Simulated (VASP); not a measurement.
Method: vdW-DF-cx, VASP's PBE PAW potentials (set 64) (plane waves; VASP 6.6.1).

Input for VASP

### KPOINTS
```
Automatic mesh
0
Gamma
 7 7 4
0 0 0
```

INCAR:
```
SYSTEM = HfS2
PREC = Accurate
ENCUT = 520
EDIFF = 1E-7
NELM = 100
ALGO = Normal
LREAL = .FALSE.
LASPH = .TRUE.
ISMEAR = 0
SIGMA = 0.05
GGA = CX
LUSE_VDW = .TRUE.
AGGAC = 0.0
LMAXMIX = 6
LWAVE = .FALSE.
LCHARG = .FALSE.
ISIF = 4
IBRION = 2
NSW = 30
EDIFFG = -0.01
```

File POSCAR:
```
HfS2
1
    1.7994815621    -3.1167932827     0.0000000000
    1.7994815621     3.1167932827     0.0000000000
    0.0000000000     0.0000000000     5.8267968257
Hf S
1 2
Direct
  0.0000000000   1.0000000000   0.0000000000
  0.3333330000   0.6666670000   0.2493960388
  0.6666670000   0.3333330000   0.7506039612
```

POTCAR, in this order: Hf_pv S (PBE.64 set). Program: vasp_std.

The run wrote:

### OSZICAR
```
       N       E                     dE             d eps       ncg     rms          rms(c)
DAV:   1     0.100204696320E+03    0.10020E+03   -0.11078E+04   840   0.130E+03
DAV:   2    -0.139588371535E+02   -0.11416E+03   -0.11195E+03  1106   0.262E+02
DAV:   3    -0.195917593764E+02   -0.56329E+01   -0.56222E+01  1176   0.516E+01
DAV:   4    -0.196585630775E+02   -0.66804E-01   -0.66781E-01  1093   0.657E+00
DAV:   5    -0.196599843690E+02   -0.14213E-02   -0.14212E-02  1206   0.875E-01    0.510E+01
DAV:   6    -0.180876186862E+02    0.15724E+01   -0.53054E+00   973   0.116E+01    0.377E+01
DAV:   7    -0.180423825678E+02    0.45236E-01   -0.16453E+00  1162   0.818E+00    0.324E+00
DAV:   8    -0.179917503668E+02    0.50632E-01   -0.23683E-01  1015   0.319E+00    0.185E+00
DAV:   9    -0.179882612206E+02    0.34891E-02   -0.32437E-02  1141   0.114E+00    0.790E-01
DAV:  10    -0.179883252969E+02   -0.64076E-04   -0.28992E-03  1099   0.327E-01    0.341E-01
DAV:  11    -0.179884252186E+02   -0.99922E-04   -0.61337E-04  1158   0.155E-01    0.411E-01
DAV:  12    -0.179883756609E+02    0.49558E-04   -0.19095E-04  1071   0.783E-02    0.626E-02
DAV:  13    -0.179883774088E+02   -0.17479E-05   -0.95238E-06  1219   0.229E-02    0.946E-03
DAV:  14    -0.179883778028E+02   -0.39406E-06   -0.97835E-07  1148   0.665E-03    0.261E-03
DAV:  15    -0.179883778568E+02   -0.53960E-07   -0.86843E-08   848   0.215E-03
   1 F= -.17988378E+02 E0= -.17988378E+02  d E =-.179884E+02
       N       E                     dE             d eps       ncg     rms          rms(c)
DAV:   1    -0.179884082126E+02   -0.30410E-04   -0.21411E-03   896   0.309E-01    0.394E-02
DAV:   2    -0.179884076887E+02    0.52390E-06   -0.12219E-04  1169   0.682E-02    0.325E-02
DAV:   3    -0.179884064079E+02    0.12808E-05   -0.31939E-06  1106   0.126E-02    0.236E-02
DAV:   4    -0.179884053620E+02    0.10459E-05   -0.15897E-06  1127   0.801E-03    0.550E-03
DAV:   5    -0.179884052924E+02    0.69536E-07   -0.13599E-07   714   0.275E-03
   2 F= -.17988405E+02 E0= -.17988405E+02  d E =-.274356E-04
```

File OUTCAR:
```
------------------------ aborting loop because EDIFF is reached ----------------------------------------
  FORCE on cell =-STRESS in cart. coord.  units (eV):
  Direction    XX          YY          ZZ          XY          YZ          ZX
  --------------------------------------------------------------------------------------
  Total       -0.0465071     -0.0465070     -0.0470585      0.0000000      0.0000000     -0.0000000
  in kB       -1.1400244     -1.1400242     -1.1535421      0.0000000      0.0000000     -0.0000000
  external PRESSURE =      -1.1445302 kB  Pullay stress =       0.0000000 kB
  volume of cell :       65.36
      direct lattice vectors                 reciprocal lattice vectors
     1.799208983 -3.116321162  0.000000000     0.277899902 -0.160445594 -0.000000000
     1.799208983  3.116321162 -0.000000000     0.277899902  0.160445594  0.000000000
     0.000000000 -0.000000000  5.828562471     0.000000000  0.000000000  0.171568891
  FREE ENERGIE OF THE ION-ELECTRON SYSTEM (eV)
  ---------------------------------------------------
  free  energy   TOTEN  =       -17.9884052924 eV

  energy  without entropy=      -17.9884052924  energy(sigma->0) =      -17.98840529

 reached required accuracy - stopping structural energy minimisation
```
(Selected blocks of OUTCAR.)

File CONTCAR:
```
HfS2
   1.00000000000000
     1.7992089831065379   -3.1163211622956295    0.0000000000000000
     1.7992089831065379    3.1163211622956295   -0.0000000000000000
     0.0000000000000000   -0.0000000000000000    5.8285624708839663
  Hf              S
     1     2
Direct
     0.0000000000000000    0.0000000000000000    0.0000000000000000
     0.3333330000000032    0.6666669999999968    0.2495593571866196
     0.6666669999999968    0.3333330000000032    0.7504406428133804
```

The compound is HfS2 in the 1T layered structure. This run relaxes it. Symmetry was kept, so distortions that lower it aren't found.
